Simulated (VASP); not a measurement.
Calculation: LDA (Ceperley-Alder, Perdew-Zunger), VASP's LDA PAW potentials (set 64) (plane waves; VASP).

VASP ran on this input.

**POSCAR**
```
MgI2
1.0
  4.1015540000   0.0000000000   0.0000000000
 -2.0507770000   3.5520500000   0.0000000000
  0.0000000000   0.0000000000  17.3351160000
Mg I
1 2
Cart
  0.0000000000   0.0000000000   8.6675580000
 -0.0000020508   2.3680345173  10.3351094836
  2.0507790508   1.1840154827   7.0000065164
```

### KPOINTS
```
Automatic mesh
0
Gamma
2 2 1
0 0 0
```

**INCAR**
```
# general
SYSTEM  = MgI2
PREC    = Accurate
ENCUT   = 150
LREAL   = .FALSE.
LASPH   = .TRUE.

# electronic loop
EDIFF   = 1E-6
NELM    = 100
ALGO    = Normal
LMAXMIX = 4

# smearing
ISMEAR  = 0
SIGMA   = 0.5

# ions
IBRION  = 2
NSW     = 50
ISIF    = 2
EDIFFG  = -0.01

# output
LWAVE   = .FALSE.
LCHARG  = .FALSE.
```

POTCAR, in this order: Mg I (LDA.64 set). Program: vasp_std.

The cell holds a wide vacuum, so values per volume refer to the whole cell.

**Question.** Predict the energy per atom (σ→0).

**Answer.** 
```json
{
  "energy per atom (σ→0)": "-2.645 eV/atom"
}
```

**OSZICAR**
```
...
DAV:   1    -0.793499649816E+01    0.16681E-03   -0.36129E-01    48   0.339E+00    0.399E-01
DAV:   2    -0.793613922093E+01   -0.11427E-02   -0.13065E-02    52   0.636E-01    0.105E-01
DAV:   3    -0.793608504715E+01    0.54174E-04   -0.16491E-04    52   0.936E-02    0.112E-01
DAV:   4    -0.793609108294E+01   -0.60358E-05   -0.50743E-05    56   0.423E-02    0.497E-02
DAV:   5    -0.793610207434E+01   -0.10991E-04   -0.76052E-06    52   0.158E-02    0.343E-03
DAV:   6    -0.793610371916E+01   -0.16448E-05   -0.38872E-07    36   0.408E-03    0.736E-03
DAV:   7    -0.793610404506E+01   -0.32590E-06   -0.13496E-07    36   0.259E-03
   4 F= -.79361040E+01 E0= -.79361032E+01  d E =-.272567E-01
```

The cell is a sheet with vacuum, built from a generated structure. The 150 eV cutoff and the 2×2×1 mesh are coarse, so the energy belongs to these settings and isn't a converged LDA value.
